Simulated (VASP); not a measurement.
# Be4B (P1) in VASP: further runs

The runs below take Be4B through single point, with PBE.

All numbers are computed with VASP 6.6.1; they aren't measurements. Logs are shortened: lines on timing, memory, paths and dates and some standing lists are left out, and cuts for length are marked.

### 1 The cell of the first run

The typed cell holds 10 atoms: a = 3.380 Å, b = 3.390 Å, c = 7.078 Å, α = 89.40°, β = 90.39°, γ = 90.04°.

### 2 Single point, PBE

The input, INCAR:

```
SYSTEM = Be4B
  PREC = Accurate
  ENCUT = 520
  EDIFF = 1E-6
  ISMEAR = -1
  SIGMA = 0.1
  LREAL = .False.
  LASPH = .True.
  NELM = 120
  ALGO = Normal
  ISIF = 2
  LWAVE = .False.
  LCHARG = .False.
  GGA = PE
  NBANDS = 22
  GGA_COMPAT = .False.
```

The input, KPOINTS:

```
regular mesh
0
Gamma
  4 4 2
  0 0 0
```

The input, POSCAR:

```
Be4B
1.0
    3.3798900000     -0.0011540000     -0.0115610000
   -0.0011540000      3.3901150000      0.0178420000
   -0.0241930000      0.0373370000      7.0781060000
Be B
8 2
Direct
    0.9758575220      0.0159501577      0.9868835400
    0.5319799518      0.4348851453      0.0033010242
    0.9912421712      0.4842386659      0.5179882817
    0.5549349964      0.0199724371      0.4990367840
    0.0232158656      0.0252751559      0.3400944319
    0.5326345470      0.5050573588      0.2898500749
    0.5307710380      0.5507109884      0.7251768282
    0.9872471681      0.0613744136      0.6768075418
    0.9809909423      0.5352336927      0.1614027251
    0.4058213604      1.0018077437      0.8058724251
```

Potentials or basis: VASP PAW PBE potentials, release 64 (Be, B).

The run is started by

```bash
> cat potpaw_PBE.64/Be/POTCAR potpaw_PBE.64/B/POTCAR > POTCAR
> mpirun -np 1 vasp_std > vasp.out
```

OUTCAR:

```text
SYSTEM = Be4B
   PREC = Accurate
   ENCUT = 520
   EDIFF = 1E-6
   ISMEAR = -1
   LREAL = .False.
   LASPH = .True.
   NELM = 120
   ISIF = 2
   GGA = PE

 ion  position               nearest neighbor table
   1  0.976  0.016  0.987-  10 1.94   9 2.03   2 2.07   9 2.16   8 2.20   2 2.36
   2  0.532  0.435  0.003-   9 1.91   7 2.00   6 2.04   1 2.07  10 2.08   9 2.21   1 2.36
   3  0.991  0.484  0.518-   8 1.81   5 2.02   7 2.16   4 2.16   5 2.22   6 2.23   8 2.27   4 2.34
                             7 2.34
   4  0.555  0.020  0.499-   8 1.93   5 1.95   5 2.11   3 2.16   6 2.20  10 2.23   7 2.25   6 2.30
                             8 2.31   3 2.34
   5  0.023  0.025  0.340-   4 1.95   3 2.02   9 2.10   4 2.11   9 2.14   3 2.22   6 2.35
   6  0.533  0.505  0.290-   9 1.77   2 2.04   9 2.07   4 2.20   3 2.23   4 2.30   5 2.35
   7  0.531  0.551  0.725-  10 1.69  10 1.99   2 2.00   3 2.16   4 2.25   8 2.30   8 2.34   3 2.34

   8  0.987  0.061  0.677-  10 1.69   3 1.81   4 1.93  10 2.18   1 2.20   3 2.27   7 2.30   4 2.31
                             7 2.34
   9  0.981  0.535  0.161-   6 1.77   2 1.91   1 2.03   6 2.07   5 2.10   5 2.14   1 2.16   2 2.21

  10  0.406  0.002  0.806-   8 1.69   7 1.69   1 1.94   7 1.99   2 2.08   8 2.18   4 2.23

  LATTYP: Found a triclinic cell.
 ALAT       =     7.0782458208
 B/A-ratio  =     0.4789551299
 C/A-ratio  =     0.4775067234
 COS(alpha) =     0.0006998208
 COS(beta)  =     0.0068401558
 COS(gamma) =     0.0105387558

  Lattice vectors:

 A1 = (  -0.0241930000,   0.0373370000,   7.0781060000)
 A2 = (  -0.0011540000,   3.3901150000,   0.0178420000)
 A3 = (  -3.3798900000,   0.0011540000,   0.0115610000)

Analysis of symmetry for initial positions (statically):
=====================================================================
 Subroutine PRICEL returns:
 Original cell was already a primitive cell.

 Routine SETGRP: Setting up the symmetry group for a
 triclinic supercell.

 Subroutine GETGRP returns: Found  1 space group operations
 (whereof  1 operations were pure point group operations)
 out of a pool of  2 trial point group operations.

The static configuration has the point symmetry C_1 .

Analysis of symmetry for dynamics (positions and initial velocities):
=====================================================================
 Subroutine PRICEL returns:
 Original cell was already a primitive cell.
[... 124 lines left out ...]
   NFREE  =      0    steps in history (QN), initial steepest desc. (CG)
   ISIF   =      2    stress and relaxation
   ISYM   =      2    0-nonsym 1-usesym 2-fastsym
   POTIM  = 0.5000    time-step for ionic-motion
   TEBEG  =    0.0;   TEEND  =   0.0 temperature during run
   PSTRESS=    0.0 pullay stress
   NELECT =      22.0000    total number of electrons
   NUPDOWN=      -1.0000    fix difference up-down
   EMIN   =  10.00;   EMAX   =-10.00  energy-range for DOS
   EFERMI =   0.00;   METHOD = LEGACY
   ISMEAR =    -1;   SIGMA  =   0.10  broadening in eV -4-tet -1-fermi 0-gaus
   EFERMI_NEDOS =   21; number of points for ismear=-14 and -15
   IALGO  =     38    algorithm
   IMIX   =      4    mixing-type and parameters
     AMIX     =   0.40;   BMIX     =  1.00
     AMIX_MAG =   1.60;   BMIX_MAG =  1.00
  volume/ion in A,a.u.               =       8.11        54.73
  Fermi-wavevector in a.u.,A,eV,Ry     =   1.059766  2.002668 15.280765  1.123105
  Thomas-Fermi vector in A             =   2.195123
   LORBIT       =      0    0 simple, 1 ext, 2 COOP (PROOUT), +10 PAW based schemes
   GGA     = PE    functional components
   LHFCALC =     F    Hartree Fock is set to
   AEXX    =    0.0000 exact exchange contribution
   IVDW    =     0    specifies the selected vdW correction
   LEPSILON=     F    determine dielectric tensor
   LRPA    =     F    only Hartree local field effects (RPA)
 non-spin polarized calculation
  energy-cutoff  :      520.00
  volume of cell :       81.10
 maximum number of plane-waves:      2204
 NGX is ok and might be reduce to    28
   NGX = 13   NGY = 13   NGZ = 27

 number of electron      22.0000000 magnetization

 Free energy of the ion-electron system (eV)
  ---------------------------------------------------
  ext. energy  EPLUGINS =         0.00000000
  ---------------------------------------------------
  free energy    TOTEN  =       -40.75178599 eV

  energy without entropy =      -40.70561742  energy(sigma->0) =      -40.72870171

 E-fermi :   6.2409     XC(G=0): -10.5942

 val. band max:        6.1755197170   @ k =   0.0000   0.2500   0.0000
 cond. band min:       6.2677464885   @ k =   0.2500   0.2500  -0.0000
 fundamental gap:      0.0922267715
 Fermi energy:         6.2409294626

 k-point     1 :       0.0000    0.0000    0.0000
  band No.  band energies     occupation
      1      -5.6021      2.00000
      2      -3.7693      2.00000
      3      -2.9307      2.00000
      4       2.1914      2.00000
      5       2.2324      2.00000
      6       2.6453      2.00000
[... 489 lines left out ...]
     21      15.4051      0.00000
     22      16.3295      0.00000

------------------------ aborting loop because EDIFF is reached ----------------------------------------

  FORCE on cell =-STRESS in cart. coord.  units (eV):
  Direction    XX          YY          ZZ          XY          YZ          ZX
  --------------------------------------------------------------------------------------
  -------------------------------------------------------------------------------------
  Total        3.3511446      1.8715986      2.2682046     -1.8113914     -1.8768705      0.6288845
  in kB       66.2044025     36.9748495     44.8101023    -35.7854098    -37.0790002     12.4240910
  external PRESSURE =      49.3297848 kB  Pullay stress =       0.0000000 kB

 VOLUME and BASIS-vectors are now :
 -----------------------------------------------------------------------------
  energy-cutoff  :      520.00
  volume of cell :       81.10
      direct lattice vectors                 reciprocal lattice vectors
     3.379890000 -0.001154000 -0.011561000     0.295871107  0.000095395  0.001010786
    -0.001154000  3.390115000  0.017842000     0.000095395  0.294983464 -0.001555711
    -0.024193000  0.037337000  7.078106000     0.000483020 -0.000743418  0.141286305

 POSITION                                       TOTAL-FORCE (eV/Angst)
 -----------------------------------------------------------------------------------
      3.27440      0.08979      6.97427         0.199419     -0.584322      0.399538
      1.79745      1.47382      0.02497        -1.748281      1.248521      0.181799
      3.33720      1.65982      3.66356         0.517591      2.540635     -2.671914
      1.86352      0.08570      3.52618        -2.056117     -0.062141      1.719348
      0.07021      0.09836      2.40741         0.403960     -0.586419     -2.214913
      1.79265      1.72241      2.05444        -1.883659      0.276121      1.065404
      1.77577      1.89344      5.13657        -0.028239     -2.292527     -2.013363
      3.32034      0.23220      4.78020        -1.325457     -1.919869      0.766598
      3.31112      1.81940      1.14063         2.191970     -0.853758     -0.070504
      1.35213      0.03575      5.69939         3.728813      2.233761      2.838006
 -----------------------------------------------------------------------------------
    total drift:                                0.000083     -0.000000      0.000046

  FREE ENERGIE OF THE ION-ELECTRON SYSTEM (eV)
  ---------------------------------------------------
  free  energy   TOTEN  =       -40.7517859950 eV

  energy  without entropy=      -40.7056174158  energy(sigma->0) =      -40.72870171
```

stdout:

```text
POSCAR found type information on POSCAR BeB
 POSCAR found :  2 types and      10 ions
 scaLAPACK will be used
 LDA part: xc-table for (Slater+PW92), standard interpolation
 POSCAR, INCAR and KPOINTS ok, starting setup
 FFT: planning ... GRIDC
 FFT: planning ... GRID_SOFT
 FFT: planning ... GRID
 WAVECAR not read
 entering main loop
```

It took 54 s on 1 thread of Intel Xeon (Emerald Rapids), shared host; peak memory 0.19 GiB.

Results:

```
Free energy            : -40.7518 eV
Pressure               : 4.9 GPa
Largest force          : 5.191 eV/Å
Band gap on the k mesh : zero (bands 11 and 12 overlap by 4.72 eV)
```

Forces in eV/Å, atoms in the order of the input:
```
Be   0.199 -0.584  0.400
Be  -1.748  1.249  0.182
Be   0.518  2.541 -2.672
Be  -2.056 -0.062  1.719
Be   0.404 -0.586 -2.215
Be  -1.884  0.276  1.065
Be  -0.028 -2.293 -2.013
Be  -1.325 -1.920  0.767
B    2.192 -0.854 -0.071
B    3.729  2.234  2.838
```

Stress tensor (GPa, compression positive):
```
 6.62 -3.58  1.24
-3.58  3.70 -3.71
 1.24 -3.71  4.48
```

Levels at points of the mesh, in eV from the Fermi level:
| k point | band 9 | band 10 | band 11 | band 12 | band 13 | band 14 |
| --- | --- | --- | --- | --- | --- | --- |
| (0.00, 0.00, 0.00) | -1.55 | -0.65 | -0.49 | 1.28 | 2.00 | 2.26 |
| (0.50, 0.00, 0.00) | -1.63 | -1.12 | 0.10 | 0.97 | 1.59 | 2.50 |
| (0.00, 0.50, 0.00) | -1.50 | -1.09 | 0.20 | 0.44 | 1.08 | 1.98 |
| (0.50, 0.50, 0.00) | -4.32 | -4.12 | -3.90 | -3.65 | 2.33 | 3.20 |
| (0.00, 0.00, 0.50) | 0.25 | 0.46 | 0.98 | 1.31 | 1.60 | 2.19 |
| (0.50, 0.00, 0.50) | -1.82 | -0.99 | 0.30 | 1.37 | 1.86 | 2.47 |
| (0.00, 0.50, 0.50) | -1.86 | -1.27 | 0.53 | 1.00 | 2.04 | 2.50 |
| (0.50, 0.50, 0.50) | -3.58 | -3.37 | -3.03 | -2.99 | 1.18 | 1.67 |

Caveat: the k points lie up to 0.46 Å⁻¹ apart, too coarse for converged energies and pressures of a metal; forces of over 1 eV/Å act on the atoms, so gaps and moduli don't describe the material at rest.

### 3 Single point, PBE

The input, INCAR:

```
PREC = Accurate ; ENCUT = 520
EDIFF = 1E-6 ; ISMEAR = -1
SIGMA = 0.1 ; LREAL = False
LASPH = True ; NELM = 120
ALGO = Normal ; ISIF = 2
LWAVE = False ; LCHARG = True
GGA = PE ; LELF = True
LVHAR = True ; NBANDS = 22
GGA_COMPAT = False
```

The input, KPOINTS:

```
regular mesh
0
Gamma
  4 4 2
```

The input, POSCAR:

```
Be4B
1.0
    3.3798900000     -0.0011540000     -0.0115610000
   -0.0011540000      3.3901150000      0.0178420000
   -0.0241930000      0.0373370000      7.0781060000
Be B
8 2
Direct
    0.9727243323      0.0279695918      0.9932611397
    0.4894292781      0.4431152870     -0.0020349753
    0.9790771214      0.5046171148      0.5158369671
    0.5387073920      0.0546996729      0.4998389463
    0.0321280652      0.0032348818      0.3294173209
    0.5341090749      0.5063090267      0.2926731062
    0.5188774210      0.5431663067      0.7134622692
    0.9680632615      0.0069155561      0.6816995100
    1.0214175934      0.5254717600      0.1584224850
    0.4289897580      1.0262510997      0.8195304194
```

Potentials or basis: VASP PAW PBE potentials, release 64 (Be, B).

The run is started by

```bash
> cat potpaw_PBE.64/Be/POTCAR potpaw_PBE.64/B/POTCAR > POTCAR
> mpirun -np 1 vasp_std > vasp.out
```

Wall time 53 s (1 thread of Intel Xeon 8481C, shared host); peak memory 0.19 GiB.

The run converged. Its results:

```yaml
Free_energy: -42.2337 eV
Pressure: 0.1 GPa
Largest_force: 2.214 eV/Å
Band_gap_on_the_k_mesh: zero (bands 11 and 12 overlap by 5.12 eV)
```

Forces in eV/Å, atoms in the order of the input:
```
Be   0.004 -0.598  0.301
Be  -0.088  1.438  0.615
Be   0.822  0.226 -2.043
Be  -1.404 -0.737  1.449
Be  -0.138  0.340 -1.486
Be  -0.736  0.390  0.120
Be  -0.477 -0.498 -0.962
Be   0.353  0.026  0.840
B   -0.320 -0.525  0.453
B    1.983 -0.063  0.714
```

Stress tensor (GPa, compression positive):
```
 0.66  0.67  2.90
 0.67 -0.64 -2.60
 2.90 -2.60  0.24
```

Levels at points of the mesh, in eV from the Fermi level:
```tsv
k point	band 8	band 9	band 10	band 11	band 12	band 13	band 14	band 15
(0.00, 0.00, 0.00)	-1.59	-1.52	-0.62	-0.47	1.59	1.99	2.35	2.64
(0.50, 0.00, 0.00)	-1.76	-1.46	-1.12	0.00	0.96	1.17	2.38	2.90
(0.00, 0.50, 0.00)	-1.83	-1.39	-1.23	0.24	0.35	1.39	2.02	3.39
(0.50, 0.50, 0.00)	-4.49	-4.30	-4.25	-4.03	-3.89	2.40	3.38	3.44
(0.00, 0.00, 0.50)	-2.74	0.44	0.63	1.23	1.57	1.89	2.05	2.51
(0.50, 0.00, 0.50)	-3.85	-1.74	-0.96	0.35	1.48	1.78	2.27	3.66
(0.00, 0.50, 0.50)	-3.74	-1.68	-1.28	0.82	1.19	1.73	2.26	3.75
(0.50, 0.50, 0.50)	-5.11	-3.62	-3.51	-3.12	-3.04	1.33	1.68	2.06
```

Caveat: the k points lie up to 0.46 Å⁻¹ apart, too coarse for converged energies and pressures of a metal; forces of over 1 eV/Å act on the atoms, so gaps and moduli don't describe the material at rest.

The gap in the log of VASP goes by the Fermi energy; the results here count the filled bands.